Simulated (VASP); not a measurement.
An input for Quantum ESPRESSO's pw.x (written as the equivalent of a VASP run, and not itself run):

```
&CONTROL
  calculation = 'vc-relax'
  pseudo_dir = './pseudo'
  outdir = './out'
  tprnfor = .true.
  tstress = .true.
  nstep = 60
  forc_conv_thr = 0.00078
/
&SYSTEM
  ibrav = 0
  nat = 3
  ntyp = 2
  ecutwfc = 86
  occupations = 'smearing'
  smearing = 'gaussian'
  degauss = 0.003675
  input_dft = 'pbe'
/
&ELECTRONS
  conv_thr = 7.3e-08
  electron_maxstep = 100
/
&IONS
/
&CELL
/
ATOMIC_SPECIES
  Mo 95.950 Mo.upf
  Se 78.971 Se.upf
CELL_PARAMETERS angstrom
     3.3242409    0.0000000    0.0000000
    -1.6621205    2.8788770   -0.0000000
     0.0000000    0.0000000   17.6722477
ATOMIC_POSITIONS crystal
  Mo   0.0000000  0.0000000  1.0000000
  Se   0.3333330  0.6666670  0.0942581
  Se   0.3333330  0.6666670  0.9057419
K_POINTS automatic
  7 7 2 0 0 0
```

Translate this input to VASP (INCAR, KPOINTS, POSCAR, choice of POTCAR).

This is not unique; one that fits is 
### POSCAR
```
MoSe2
1.0
  3.3242409057   0.0000000000   0.0000000000
 -1.6621204529   2.8788769626   0.0000000000
  0.0000000000   0.0000000000  17.6722477086
Mo Se
1 2
Cartesian
  0.0000000000   0.0000000000  17.6722477086
 -0.0000016622   1.9192522680   1.6657527922
 -0.0000016622   1.9192522680  16.0064949164
```

KPOINTS:
```
Automatic mesh
0
Gamma
7 7 2
0 0 0
```

INCAR:
```
! general
SYSTEM  = MoSe2
PREC    = Accurate
ENCUT   = 480
LREAL   = .FALSE.
LASPH   = .TRUE.

! electronic loop
EDIFF   = 1E-6
NELM    = 100
ALGO    = Normal
LMAXMIX = 4

! smearing
ISMEAR  = 0
SIGMA   = 0.05

! functional
GGA     = PE

! ions
IBRION  = 2
NSW     = 60
ISIF    = 3
EDIFFG  = -0.02

! output
LWAVE   = .FALSE.
LCHARG  = .FALSE.
```

POTCAR, in this order: Mo Se (PBE.64 set). Program: vasp_std.

What does not carry over: the potentials are each code's own (VASP's PAW set, PseudoDojo norm-conserving files in pw.x), so ENCUT and ecutwfc are chosen apart and not converted; conv_thr bounds pw.x's estimated SCF error, while EDIFF bounds the energy change between steps; forc_conv_thr acts on force components and is met together with etot_conv_thr.

The cell is a sheet with vacuum, built from a database entry that may be metastable or hypothetical.
